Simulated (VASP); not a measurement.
Level of theory: SCAN meta-GGA, VASP's PBE PAW potentials (set 64) (plane waves; VASP 6.6.1).

VASP input:

INCAR:
```
LASPH = .TRUE.   ! aspherical one-centre terms
ISIF = 2   ! forces and stress, cell fixed
ENCUT = 520
PREC = Accurate
LMIXTAU = .TRUE.
LCHARG = .FALSE.
EDIFF = 1E-7
ISMEAR = 1
SIGMA = 0.1
NELM = 100
ALGO = Normal   ! blocked Davidson
LMAXMIX = 4   ! l cut-off of mixed one-centre charges
METAGGA = SCAN
LWAVE = .FALSE.
LREAL = .FALSE.   ! projection in real space or not
SYSTEM = VN
```

File KPOINTS:
```
Automatic mesh
0
gamma
15 15 15
```

**POSCAR**
```
VN
1
    0.0000000000     2.0275349452     2.0275349452
    2.0275349452     0.0000000000     2.0275349452
    2.0275349452     2.0275349452     0.0000000000
V N
1 1
Direct
  0.0000000000   0.0000000000   0.0000000000
  0.5000000000   0.5000000000   0.5000000000
```

POTCAR, in this order: V_sv N (PBE.64 set). Program: vasp_std.

What VASP printed:

### OUTCAR
```
 ion  position               nearest neighbor table
   1  0.000  0.000  0.000-   2 2.03   2 2.03   2 2.03   2 2.03   2 2.03   2 2.03
   2  0.500  0.500  0.500-   1 2.03   1 2.03   1 2.03   1 2.03   1 2.03   1 2.03
  LATTYP: Found a face centered cubic cell.
 ALAT       =     4.0550698904
 Subroutine PRICEL returns:
 Original cell was already a primitive cell.
 Subroutine GETGRP returns: Found 48 space group operations
The static configuration has the point symmetry O_h .
The dynamic configuration has the point symmetry O_h .
 Subroutine INISYM returns: Found 48 space group operations
 Subroutine IBZKPT returns following result:
 Found    120 irreducible k-points:

 Following reciprocal coordinates:
            Coordinates               Weight
  0.000000  0.000000  0.000000      1.000000
  0.066667  0.000000  0.000000      8.000000
  0.133333  0.000000  0.000000      8.000000
  0.200000  0.000000  0.000000      8.000000
  0.266667  0.000000  0.000000      8.000000
  0.333333  0.000000  0.000000      8.000000
  0.400000  0.000000  0.000000      8.000000
  0.466667  0.000000  0.000000      8.000000
  0.066667  0.066667  0.000000      6.000000
...
```

OSZICAR:
```
       N       E                     dE             d eps       ncg     rms          rms(c)
DAV:   1     0.138902454849E+03    0.13890E+03   -0.10247E+04  3120   0.161E+03
DAV:   2    -0.320690860189E+02   -0.17097E+03   -0.16575E+03  3358   0.443E+02
DAV:   3    -0.394984112684E+02   -0.74293E+01   -0.73620E+01  3433   0.957E+01
DAV:   4    -0.396028230313E+02   -0.10441E+00   -0.10421E+00  3575   0.111E+01
DAV:   5    -0.396039742026E+02   -0.11512E-02   -0.11511E-02  3509   0.109E+00    0.366E+01
DAV:   6    -0.287580064641E+02    0.10846E+02   -0.38459E+01  4026   0.891E+01    0.906E+00
DAV:   7    -0.292515141667E+02   -0.49351E+00   -0.93388E+00  3541   0.427E+01    0.104E+01
DAV:   8    -0.291221803368E+02    0.12933E+00   -0.11043E+00  3374   0.148E+01    0.157E+00
DAV:   9    -0.290878318162E+02    0.34349E-01   -0.21026E-01  3155   0.543E+00    0.702E-01
DAV:  10    -0.290760212374E+02    0.11811E-01   -0.25005E-02  3130   0.259E+00    0.397E-01
DAV:  11    -0.290748716695E+02    0.11496E-02   -0.45809E-03  3120   0.936E-01    0.160E-01
DAV:  12    -0.290749527062E+02   -0.81037E-04   -0.12187E-03  3120   0.491E-01    0.101E-01
DAV:  13    -0.290748777342E+02    0.74972E-04   -0.20910E-04  3185   0.170E-01    0.197E-02
DAV:  14    -0.290749881434E+02   -0.11041E-03   -0.99786E-05  3120   0.121E-01    0.249E-02
DAV:  15    -0.290749723708E+02    0.15773E-04   -0.11670E-05  3120   0.441E-02    0.910E-03
DAV:  16    -0.290749705467E+02    0.18241E-05   -0.22147E-06  3120   0.224E-02    0.491E-03
DAV:  17    -0.290749631099E+02    0.74369E-05   -0.10959E-06  3140   0.150E-02    0.114E-03
DAV:  18    -0.290749623153E+02    0.79457E-06   -0.28953E-07  3070   0.625E-03    0.723E-04
DAV:  19    -0.290749617023E+02    0.61305E-06   -0.27760E-08  1560   0.222E-03    0.237E-04
DAV:  20    -0.290749616558E+02    0.46414E-07   -0.60158E-09  1560   0.124E-03
   1 F= -.29074962E+02 E0= -.29074664E+02  d E =-.891728E-03
```

**OUTCAR**
```
------------------------ aborting loop because EDIFF is reached ----------------------------------------
  FORCE on cell =-STRESS in cart. coord.  units (eV):
  Direction    XX          YY          ZZ          XY          YZ          ZX
  --------------------------------------------------------------------------------------
  Total        1.1348206      1.1348206      1.1348206     -0.0000000      0.0000000      0.0000000
  in kB      109.0693600    109.0693600    109.0693600     -0.0000000      0.0000000      0.0000000
  external PRESSURE =     109.0693600 kB  Pullay stress =       0.0000000 kB
  volume of cell :       16.67
      direct lattice vectors                 reciprocal lattice vectors
     0.000000000  2.027534945  2.027534945    -0.246604874  0.246604874  0.246604874
     2.027534945  0.000000000  2.027534945     0.246604874 -0.246604874  0.246604874
     2.027534945  2.027534945  0.000000000     0.246604874  0.246604874 -0.246604874
 POSITION                                       TOTAL-FORCE (eV/Angst)
 -----------------------------------------------------------------------------------
      0.00000      0.00000      0.00000         0.000000     -0.000000     -0.000000
      2.02753      2.02753      2.02753         0.000000      0.000000      0.000000
 -----------------------------------------------------------------------------------
    total drift:                                0.000000     -0.000000     -0.000000
  FREE ENERGIE OF THE ION-ELECTRON SYSTEM (eV)
  ---------------------------------------------------
  free  energy   TOTEN  =       -29.0749616558 eV

  energy  without entropy=      -29.0740699283  energy(sigma->0) =      -29.07466441
```
(Selected blocks of OUTCAR.)

The compound is VN in the rock salt structure, which distorts at low temperature. This cell is one point of a volume scan, at 0.97 of the reference volume. The run is not spin-polarised, so no magnetic state was tried. VASP warned that the highest band is occupied, so more bands are needed.
